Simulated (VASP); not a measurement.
Output of a VASP run:

**OSZICAR**
```
       N       E                     dE             d eps       ncg     rms          rms(c)
DAV:   1     0.765135849568E+02    0.76514E+02   -0.67803E+03   992   0.779E+02
DAV:   2    -0.110043485073E+02   -0.87518E+02   -0.85924E+02  1283   0.173E+02
DAV:   3    -0.138572423186E+02   -0.28529E+01   -0.28400E+01  1100   0.340E+01
DAV:   4    -0.138983992960E+02   -0.41157E-01   -0.41083E-01  1436   0.436E+00
DAV:   5    -0.138987770969E+02   -0.37780E-03   -0.37780E-03  1086   0.310E-01    0.136E+01
DAV:   6    -0.136400094821E+02    0.25877E+00   -0.24473E+00  1016   0.146E+01    0.947E+00
DAV:   7    -0.135355952601E+02    0.10441E+00   -0.62988E-01   995   0.797E+00    0.395E+00
DAV:   8    -0.135098775658E+02    0.25718E-01   -0.67577E-02  1023   0.236E+00    0.941E-01
DAV:   9    -0.135082443228E+02    0.16332E-02   -0.10280E-02  1121   0.929E-01    0.368E-01
DAV:  10    -0.135084009396E+02   -0.15662E-03   -0.12016E-03  1100   0.278E-01    0.904E-02
DAV:  11    -0.135083775460E+02    0.23394E-04   -0.14724E-04  1198   0.115E-01    0.421E-02
DAV:  12    -0.135083767694E+02    0.77660E-06   -0.14213E-05  1065   0.273E-02    0.313E-02
DAV:  13    -0.135083769711E+02   -0.20169E-06   -0.33781E-06  1078   0.127E-02
   1 F= -.13508377E+02 E0= -.13503041E+02  d E =-.106727E-01
```

OUTCAR:
```
------------------------ aborting loop because EDIFF is reached ----------------------------------------
  FORCE on cell =-STRESS in cart. coord.  units (eV):
  Direction    XX          YY          ZZ          XY          YZ          ZX
  --------------------------------------------------------------------------------------
  Total        2.6775581      2.6775576      2.3024162      0.0000000      0.0000000      0.0000000
  in kB       58.4303261     58.4303135     50.2438871      0.0000000      0.0000000      0.0000000
  external PRESSURE =      55.7015089 kB  Pullay stress =       0.0000000 kB
  volume of cell :       73.42
      direct lattice vectors                 reciprocal lattice vectors
     2.015000000 -3.490082000  0.000000000     0.248138958 -0.143263110  0.000000000
     2.015000000  3.490082000  0.000000000     0.248138958  0.143263110  0.000000000
     0.000000000  0.000000000  5.220000000     0.000000000  0.000000000  0.191570881
  FREE ENERGIE OF THE ION-ELECTRON SYSTEM (eV)
  ---------------------------------------------------
  free  energy   TOTEN  =       -13.5083769711 eV

  energy  without entropy=      -13.4977043184  energy(sigma->0) =      -13.50304064
```
(Selected blocks of OUTCAR.)

POSCAR:
```
PtTe2
1
    2.0150000000    -3.4900820000     0.0000000000
    2.0150000000     3.4900820000     0.0000000000
    0.0000000000     0.0000000000     5.2200000000
Te Pt
2 1
Direct
  0.3333330000   0.6666670000   0.2540000000
  0.6666670000   0.3333330000   0.7460000000
  0.0000000000   0.0000000000   0.0000000000
```

Task: Write an INCAR and KPOINTS that could have produced this output.

Result: This is not unique; one that fits is the input of the run itself, PBE GGA, plane waves, VASP's PBE PAW potentials (set 64).

File KPOINTS:
```
Regular mesh
0
G
 7 7 5
0 0 0
```

### INCAR
```
# general
SYSTEM   =  PtTe2
PREC     =  Accurate
ENCUT    =  300   # plane-wave cut-off (eV)
LREAL    =  .FALSE.
LASPH    =  .TRUE.   # aspherical one-centre terms

# electronic loop
EDIFF    =  1E-6
NELM     =  100
ALGO     =  Normal
LMAXMIX  =  6

# smearing
ISMEAR   =  0   # Gaussian
SIGMA    =  0.1

# functional
GGA      =  PE   # PBE

# ions
ISIF     =  2

# output
LWAVE    =  .FALSE.
LCHARG   =  .FALSE.
```

POTCAR, in this order: Te Pt (PBE.64 set). Program: vasp_std.

At this cut-off the stress carries a Pulay error, which pulls relaxed volumes low.

The structure is a typed PtTe2 crystal (P-3m1). The cell was not relaxed at this level.
